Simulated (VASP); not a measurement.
Input of a VASP 6.6.1 run:

INCAR

```
SYSTEM = Hf3SnS4
ALGO = Fast
EDIFF = 1E-4
EDIFFG = -0.08
ENCUT = 520
GGA = PE
IBRION = 2
ISIF = 3
ISMEAR = 0
LASPH = .True.
LCHARG = .False.
LREAL = .False.
LWAVE = .False.
NELM = 60
NSW = 24
PREC = Normal
SIGMA = 0.15
```

KPOINTS

```
k-points
0
Gamma
  4 4 1
  0 0 0
```

POSCAR

```
Hf3SnS4
1.0
    3.2085716000      0.0000000000      0.0000000000
    0.0000000000      3.2085716000      0.0000000000
    0.0000000000      0.0000000000     15.7716056400
Hf Sn S
3 1 4
Direct
    0.5000000000      0.5000000000      0.2561091800
    0.5000000000      0.5000000000      0.5000000000
    0.5000000000      0.5000000000      0.7438908200
    0.5000000000      0.5000000000      0.0000000000
    0.0000000000      0.0000000000      0.8634241200
    0.0000000000      0.0000000000      0.1365758800
    0.0000000000      0.0000000000      0.3780686600
    0.0000000000      0.0000000000      0.6219313400
```

Potentials or basis: VASP PAW PBE potentials, release 64 (Hf_pv, Sn_d, S).

Run with:

```console
$ cat potpaw_PBE.64/Hf_pv/POTCAR potpaw_PBE.64/Sn_d/POTCAR potpaw_PBE.64/S/POTCAR > POTCAR
$ mpirun -np 1 vasp_std > vasp.out
```

**Question.** What does it give for the space group after relaxing (to 0.05 Å)?

**Answer.** P4/mmm (No. 123).

**Question.** Estimate the band gap on the k mesh.

**Answer.** None (metal or under the smearing width).

**Question.** What does it give for the relaxed cell?

**Answer.** a = 3.219 Å, b = 3.219 Å, c = 14.214 Å, α = 90.00°, β = 90.00°, γ = 90.00°.

**Question.** Predict the relaxed volume.

**Answer.** 18.41 Å³/atom.

Final structure:
```
CELL_PARAMETERS angstrom
3.21935 0.00000 0.00000
0.00000 3.21935 0.00000
0.00000 0.00000 14.21368
ATOMIC_POSITIONS crystal
Hf 0.50000 0.50000 0.27048
Hf 0.50000 0.50000 0.50000
Hf 0.50000 0.50000 0.72952
Sn 0.50000 0.50000 0.00000
S 0.00000 0.00000 0.82173
S 0.00000 0.00000 0.17827
S 0.00000 0.00000 0.39244
S 0.00000 0.00000 0.60756
```

Caveat: the k mesh is coarse (spacing up to 0.49 Å⁻¹), so the values aren't converged. Spin-orbit coupling is left out, which matters for the levels of Hf.

The PBE cell relaxation behind this (8 atoms in its input) took 4.6 min of wall time on one MPI rank of Intel Xeon Platinum 8488C (Sapphire Rapids). The host was shared, so the time is rough.
